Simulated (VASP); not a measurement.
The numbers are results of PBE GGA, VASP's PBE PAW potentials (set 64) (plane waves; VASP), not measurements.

VASP input:

File KPOINTS:
```
Regular mesh
0
gamma
  8 8 1
```

### INCAR
```
ALGO  =  Normal
EDIFF  =  1E-5
EDIFFG  =  -0.03
ENCUT  =  350
GGA  =  PE
IBRION  =  2
ISIF  =  2
ISMEAR  =  0
LASPH  =  .TRUE.
LCHARG  =  .FALSE.
LMAXMIX  =  4
LREAL  =  Auto
LWAVE  =  .TRUE.
NELM  =  100
NELMIN  =  4
NSW  =  60
PREC  =  Normal
SIGMA  =  0.05
SYMPREC  =  1E-4
SYSTEM  =  Ge(100) film of 25 layers, H-ended
```

POSCAR:
```
Ge(100) film of 25 layers, H-ended
1
    4.0729350000     0.0000000000     0.0000000000
    0.0000000000     4.0729350000     0.0000000000
    0.0000000000     0.0000000000    50.4820000000
Ge H
25 4
Direct
  0.0000000000   0.0000000000   0.1577000000
  0.5000000000   0.0000000000   0.1862250000
  0.5000000000   0.5000000000   0.2147500000
  0.0000000000   0.5000000000   0.2432750000
  0.0000000000   0.0000000000   0.2718000000
  0.5000000000   0.0000000000   0.3003250000
  0.5000000000   0.5000000000   0.3288500000
  0.0000000000   0.5000000000   0.3573750000
  0.0000000000   0.0000000000   0.3859000000
  0.5000000000   0.0000000000   0.4144250000
  0.5000000000   0.5000000000   0.4429500000
  0.0000000000   0.5000000000   0.4714750000
  0.0000000000   0.0000000000   0.5000000000
  0.5000000000   0.0000000000   0.5285250000
  0.5000000000   0.5000000000   0.5570500000
  0.0000000000   0.5000000000   0.5855750000
  0.0000000000   0.0000000000   0.6141000000
  0.5000000000   0.0000000000   0.6426250000
  0.5000000000   0.5000000000   0.6711500000
  0.0000000000   0.5000000000   0.6996750000
  0.0000000000   0.0000000000   0.7282000000
  0.5000000000   0.0000000000   0.7567250000
  0.5000000000   0.5000000000   0.7852500000
  0.0000000000   0.5000000000   0.8137750000
  0.0000000000   0.0000000000   0.8423000000
  0.0000000000   0.2968380000   0.1386630000
  0.0000000000  -0.2968380000   0.1386630000
  0.2968380000   0.0000000000   0.8613370000
 -0.2968380000   0.0000000000   0.8613370000
```

POTCAR, in this order: Ge H (PBE.64 set). Program: vasp_std.

Output of the run:

**OSZICAR**
```
       N       E                     dE             d eps       ncg     rms          rms(c)
DAV:   1     0.403111428622E+03    0.40311E+03   -0.29562E+04  2050   0.888E+02
DAV:   2    -0.801478075573E+02   -0.48326E+03   -0.46804E+03  2556   0.169E+02
DAV:   3    -0.124617003476E+03   -0.44469E+02   -0.43735E+02  2428   0.543E+01
DAV:   4    -0.126349572849E+03   -0.17326E+01   -0.17183E+01  2788   0.109E+01
DAV:   5    -0.126395086364E+03   -0.45514E-01   -0.45347E-01  2588   0.173E+00    0.117E+01
DAV:   6    -0.125079869619E+03    0.13152E+01   -0.70520E-01  2820   0.370E+00    0.710E+00
DAV:   7    -0.124552074173E+03    0.52780E+00   -0.27707E+00  2436   0.563E+00    0.122E+00
DAV:   8    -0.124535210331E+03    0.16864E-01   -0.45791E-01  2561   0.340E+00    0.797E-01
DAV:   9    -0.124530302874E+03    0.49075E-02   -0.17010E-01  2500   0.136E+00    0.350E-01
DAV:  10    -0.124535904717E+03   -0.56018E-02   -0.32018E-02  2492   0.576E-01    0.174E-01
DAV:  11    -0.124536706729E+03   -0.80201E-03   -0.41716E-03  2436   0.279E-01    0.896E-02
DAV:  12    -0.124537117877E+03   -0.41115E-03   -0.22436E-03  2356   0.144E-01    0.350E-02
DAV:  13    -0.124537284334E+03   -0.16646E-03   -0.48515E-04  2412   0.784E-02    0.205E-02
DAV:  14    -0.124537550776E+03   -0.26644E-03   -0.21310E-04  2332   0.396E-02    0.124E-02
DAV:  15    -0.124537802869E+03   -0.25209E-03   -0.10620E-04  2172   0.259E-02    0.909E-03
DAV:  16    -0.124537960190E+03   -0.15732E-03   -0.21951E-05  1852   0.125E-02    0.426E-03
DAV:  17    -0.124538031887E+03   -0.71697E-04   -0.27044E-05  1844   0.117E-02    0.307E-03
DAV:  18    -0.124538091549E+03   -0.59662E-04   -0.33529E-06  1436   0.790E-03    0.186E-03
DAV:  19    -0.124538190011E+03   -0.98462E-04   -0.53313E-06  1420   0.611E-03    0.148E-03
DAV:  20    -0.124538228739E+03   -0.38729E-04   -0.24354E-06  1412   0.314E-03    0.774E-04
DAV:  21    -0.124538255195E+03   -0.26456E-04   -0.16760E-06  1452   0.216E-03    0.429E-04
DAV:  22    -0.124538258755E+03   -0.35603E-05   -0.16825E-07  1156   0.829E-04
   1 F= -.12453826E+03 E0= -.12453766E+03  d E =-.124538E+03
       N       E                     dE             d eps       ncg     rms          rms(c)
DAV:   1    -0.124542872951E+03   -0.46178E-02   -0.27737E-01  2199   0.153E+00    0.188E-01
DAV:   2    -0.124544854404E+03   -0.19815E-02   -0.23144E-02  2500   0.406E-01    0.938E-02
DAV:   3    -0.124544816734E+03    0.37670E-04   -0.45294E-04  2550   0.612E-02    0.561E-02
DAV:   4    -0.124544781416E+03    0.35317E-04   -0.99725E-05  2476   0.421E-02    0.113E-02
DAV:   5    -0.124544777693E+03    0.37232E-05   -0.45795E-05  2412   0.369E-02
   2 F= -.12454478E+03 E0= -.12454418E+03  d E =-.651894E-02
       N       E                     dE             d eps       ncg     rms          rms(c)
DAV:   1    -0.124545166325E+03   -0.38491E-03   -0.11198E-02  2177   0.310E-01    0.374E-02
DAV:   2    -0.124545253838E+03   -0.87512E-04   -0.92188E-04  2492   0.833E-02    0.190E-02
DAV:   3    -0.124545258423E+03   -0.45853E-05   -0.23086E-05  1790   0.160E-02    0.114E-02
DAV:   4    -0.124545266524E+03   -0.81014E-05   -0.59735E-06  1489   0.130E-02
   3 F= -.12454527E+03 E0= -.12454467E+03  d E =-.700777E-02
       N       E                     dE             d eps       ncg     rms          rms(c)
DAV:   1    -0.124547431522E+03   -0.21731E-02   -0.40597E-02  2099   0.641E-01    0.547E-02
DAV:   2    -0.124547556997E+03   -0.12547E-03   -0.16650E-03  2524   0.109E-01    0.262E-02
DAV:   3    -0.124547553735E+03    0.32614E-05   -0.79638E-05  2553   0.394E-02    0.146E-02
DAV:   4    -0.124547553933E+03   -0.19739E-06   -0.33226E-05  2148   0.350E-02
   4 F= -.12454755E+03 E0= -.12454696E+03  d E =-.228741E-02
       N       E                     dE             d eps       ncg     rms          rms(c)
DAV:   1    -0.124549097402E+03   -0.15437E-02   -0.21322E-01  2102   0.147E+00    0.125E-01
DAV:   2    -0.124549716325E+03   -0.61892E-03   -0.84976E-03  2529   0.251E-01    0.618E-02
DAV:   3    -0.124549710081E+03    0.62444E-05   -0.61008E-04  2588   0.111E-01    0.336E-02
DAV:   4    -0.124549701417E+03    0.86632E-05   -0.16647E-04  2580   0.867E-02    0.171E-02
DAV:   5    -0.124549696999E+03    0.44180E-05   -0.10756E-04  2564   0.699E-02    0.577E-03
DAV:   6    -0.124549697704E+03   -0.70476E-06   -0.41809E-05  2252   0.319E-02
   5 F= -.12454970E+03 E0= -.12454910E+03  d E =-.443118E-02
       N       E                     dE             d eps       ncg     rms          rms(c)
DAV:   1    -0.124550706364E+03   -0.10094E-02   -0.39329E-02  2059   0.646E-01    0.549E-02
DAV:   2    -0.124550840724E+03   -0.13436E-03   -0.17827E-03  2521   0.116E-01    0.246E-02
DAV:   3    -0.124550836645E+03    0.40782E-05   -0.81483E-05  2540   0.367E-02    0.137E-02
DAV:   4    -0.124550836612E+03    0.33093E-07   -0.26195E-05  1804   0.308E-02
   6 F= -.12455084E+03 E0= -.12455024E+03  d E =-.113891E-02
```

**OUTCAR**
```
------------------------ aborting loop because EDIFF is reached ----------------------------------------
  FORCE on cell =-STRESS in cart. coord.  units (eV):
  Direction    XX          YY          ZZ          XY          YZ          ZX
  --------------------------------------------------------------------------------------
  Total        3.8482324      3.8482324      0.6779855      0.0000000      0.0000000     -0.0000000
  in kB        7.3624161      7.3624161      1.2971179      0.0000000      0.0000000     -0.0000000
  external PRESSURE =       5.3406501 kB  Pullay stress =       0.0000000 kB
  volume of cell :      837.44
      direct lattice vectors                 reciprocal lattice vectors
     4.072935000  0.000000000  0.000000000     0.245523192  0.000000000  0.000000000
     0.000000000  4.072935000  0.000000000     0.000000000  0.245523192  0.000000000
     0.000000000  0.000000000 50.482000000     0.000000000  0.000000000  0.019809041
 POSITION                                       TOTAL-FORCE (eV/Angst)
 -----------------------------------------------------------------------------------
      0.00000      0.00000      7.96811         0.000000     -0.000000      0.015337
      2.03647      4.07294      9.37807         0.000000     -0.000000      0.003748
      2.03647      2.03647     10.82318         0.000000     -0.000000     -0.000573
      0.00000      2.03647     12.27133         0.000000     -0.000000     -0.026132
      0.00000      4.07294     13.71776         0.000000     -0.000000     -0.026234
      2.03647      4.07294     15.15927         0.000000     -0.000000     -0.017736
      2.03647      2.03647     16.60008         0.000000     -0.000000     -0.000064
      0.00000      2.03647     18.03980         0.000000     -0.000000     -0.001813
      4.07294      0.00000     19.48115         0.000000     -0.000000      0.002164
      2.03647      4.07294     20.92224         0.000000     -0.000000     -0.001443
      2.03647      2.03647     22.36251         0.000000     -0.000000     -0.000288
      0.00000      2.03647     23.80174         0.000000     -0.000000     -0.000473
      4.07294      4.07294     25.24100         0.000000     -0.000000      0.000000
      2.03647      4.07294     26.68026         0.000000     -0.000000      0.000473
      2.03647      2.03647     28.11949         0.000000     -0.000000      0.000288
      0.00000      2.03647     29.55976         0.000000     -0.000000      0.001443
      4.07294      4.07294     31.00085         0.000000     -0.000000     -0.002164
      2.03647      4.07294     32.44220         0.000000     -0.000000      0.001813
      2.03647      2.03647     33.88192        -0.000000     -0.000000      0.000064
      4.07294      2.03647     35.32273         0.000000     -0.000000      0.017736
      4.07294      4.07294     36.76424         0.000000     -0.000000      0.026234
      2.03647      4.07294     38.21067         0.000000     -0.000000      0.026132
      2.03647      2.03647     39.65882         0.000000     -0.000000      0.000573
      0.00000      2.03647     41.10393         0.000000     -0.000000     -0.003748
      4.07294      4.07294     42.51389         0.000000     -0.000000     -0.015337
      0.00000      1.22280      7.01335        -0.000000      0.026133      0.002366
      0.00000      2.85014      7.01335         0.000000     -0.026133      0.002366
      1.22280      0.00000     43.46865         0.026133     -0.000000     -0.002366
      2.85014      0.00000     43.46865        -0.026133     -0.000000     -0.002366
 -----------------------------------------------------------------------------------
    total drift:                                0.000000      0.000000      0.000000
  FREE ENERGIE OF THE ION-ELECTRON SYSTEM (eV)
  ---------------------------------------------------
  free  energy   TOTEN  =      -124.5508366124 eV

  energy  without entropy=     -124.5496391435  energy(sigma->0) =     -124.55023788

 reached required accuracy - stopping structural energy minimisation
```
(Selected blocks of OUTCAR.)

**CONTCAR**
```
Ge(100) film of 25 layers, H-ended
   1.00000000000000
     4.0729350000000002    0.0000000000000000    0.0000000000000000
     0.0000000000000000    4.0729350000000002    0.0000000000000000
     0.0000000000000000    0.0000000000000000   50.4819999999999993
  Ge              H
    25     4
Direct
     0.0000000000000000    0.0000000000000000    0.1578406526315974
     0.5000000000000000    1.0000000000000000    0.1857706450956988
     0.5000000000000000    0.5000000000000000    0.2143967792792141
     0.0000000000000000    0.5000000000000000    0.2430832312133868
     0.0000000000000000    1.0000000000000000    0.2717357628281969
     0.5000000000000000    1.0000000000000000    0.3002905704350409
     0.5000000000000000    0.5000000000000000    0.3288316469944759
     0.0000000000000000    0.5000000000000000    0.3573511508834987
     1.0000000000000000    0.0000000000000000    0.3859029509182019
     0.5000000000000000    1.0000000000000000    0.4144494302566111
     0.5000000000000000    0.5000000000000000    0.4429797897228515
     0.0000000000000000    0.5000000000000000    0.4714896363098565
     1.0000000000000000    1.0000000000000000    0.5000000000000000
     0.5000000000000000    1.0000000000000000    0.5285103636901435
     0.5000000000000000    0.5000000000000000    0.5570202102771484
     0.0000000000000000    0.5000000000000000    0.5855505697433889
     1.0000000000000000    1.0000000000000000    0.6140970490817980
     0.5000000000000000    1.0000000000000000    0.6426488491165012
     0.5000000000000000    0.5000000000000000    0.6711683530055241
     1.0000000000000000    0.5000000000000000    0.6997094295649591
     1.0000000000000000    1.0000000000000000    0.7282642371718031
     0.5000000000000000    1.0000000000000000    0.7569167687866132
     0.5000000000000000    0.5000000000000000    0.7856032207207858
     0.0000000000000000    0.5000000000000000    0.8142293549043012
     1.0000000000000000    1.0000000000000000    0.8421593473684026
     0.0000000000000000    0.3002249998626697    0.1389277551216867
     0.0000000000000000    0.6997750001373304    0.1389277551216867
     0.3002249998626697    0.0000000000000000    0.8610722448783134
     0.6997750001373304    0.0000000000000000    0.8610722448783134
```

File OUTCAR:
```
 val. band max:        1.1225746976   @ k =   0.0000   0.0000   0.0000

 cond. band min:       1.3604450571   @ k =   0.5000   0.0000   0.0000


 Fermi energy:         1.1293921006

 k-point     1 :       0.0000    0.0000    0.0000
  band No.  band energies     occupation
      1     -11.1526      2.00000
      2     -11.0657      2.00000
      3     -10.9497      2.00000
      4     -10.7976      2.00000
      5     -10.6127      2.00000
      6     -10.3851      2.00000
      7     -10.1131      2.00000
      8      -9.8023      2.00000
      9      -9.4529      2.00000
     10      -9.0678      2.00000
     11      -8.6483      2.00000
     12      -8.1952      2.00000
     13      -7.7089      2.00000
     14      -7.1935      2.00000
     15      -6.6508      2.00000
     16      -6.0808      2.00000
     17      -5.4864      2.00000
     18      -4.8706      2.00000
     19      -4.2358      2.00000
     20      -3.5835      2.00000
     21      -2.9170      2.00000
     22      -2.2361      2.00000
     23      -1.7075      2.00000
     24      -1.7075      2.00000
     25      -1.6595      2.00000
     26      -1.6595      2.00000
     27      -1.5551      2.00000
     28      -1.5551      2.00000
     29      -1.5412      2.00000
     30      -1.4108      2.00000
     31      -1.4108      2.00000
     32      -1.2235      2.00000
     33      -1.2235      2.00000
     34      -0.9973      2.00000
     35      -0.9973      2.00000
     36      -0.8387      2.00000
     37      -0.7313      2.00000
     38      -0.7313      2.00000
     39      -0.4295      2.00000
     40      -0.4295      2.00000
     41      -0.1271      2.00000
     42      -0.0980      2.00000
     43      -0.0980      2.00000
     44       0.2532      2.00000
     45       0.2532      2.00000
     46       0.6015      2.00000
     47       0.6015      2.00000
     48       0.6326      2.00000
     49       0.9132      2.00000
     50       0.9132      2.00000
     51       1.0862      1.77866
...
```

The cell is a thin slab with vacuum, built from Ge (diamond). In this PBE run the film has no gap: levels at Γ are partly filled at the Fermi energy, so the difference between the printed "cond. band min" and "val. band max" is not a band gap. PBE is known to underestimate gaps.
